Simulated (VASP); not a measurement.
Y2SO2 (space group P-3m1): computed properties

All values below come from r2SCAN meta-GGA, VASP's PBE PAW potentials (set 64) (plane waves; VASP).

- space group: P-3m1 (164)
- cell: a = b = 3.7919 Å, c = 6.5962 Å, α = β = 90.00°, γ = 120.00°
- volume per atom: 16.43 Å³/atom
- band gap (over mesh and band path): 3.44 eV
- smallest direct gap (over mesh and band path): 3.78 eV
- band-edge character without spin-orbit coupling: indirect, A to K
- band gap with spin-orbit coupling: 3.40 eV
- density: 4.89 g/cm³
- mean ε∞ (independent particles): 4.87

```cif
data_O2SY2
_chemical_formula_sum 'Y2 S1 O2'
_space_group_name_H-M_alt 'P-3m1'
_space_group_IT_number 164
_space_group_name_Hall '-P 3 2"'
_cell_length_a 3.79193
_cell_length_b 3.79193
_cell_length_c 6.59620
_cell_angle_alpha 90.000
_cell_angle_beta 90.000
_cell_angle_gamma 120.000
loop_
_atom_site_label
_atom_site_type_symbol
_atom_site_symmetry_multiplicity
_atom_site_Wyckoff_symbol
_atom_site_fract_x
_atom_site_fract_y
_atom_site_fract_z
_atom_site_occupancy
Y1 Y 2 d 0.33333 0.66667 0.28266 1
S1 S 1 a 0.00000 0.00000 0.00000 1
O1 O 2 d 0.66667 0.33333 0.37035 1
```

The structure comes from a computed database's Y2SO2 entry (P-3m1); how it stands against other phases isn't given here. It was relaxed first. Symmetry was kept, so distortions that lower it aren't found.
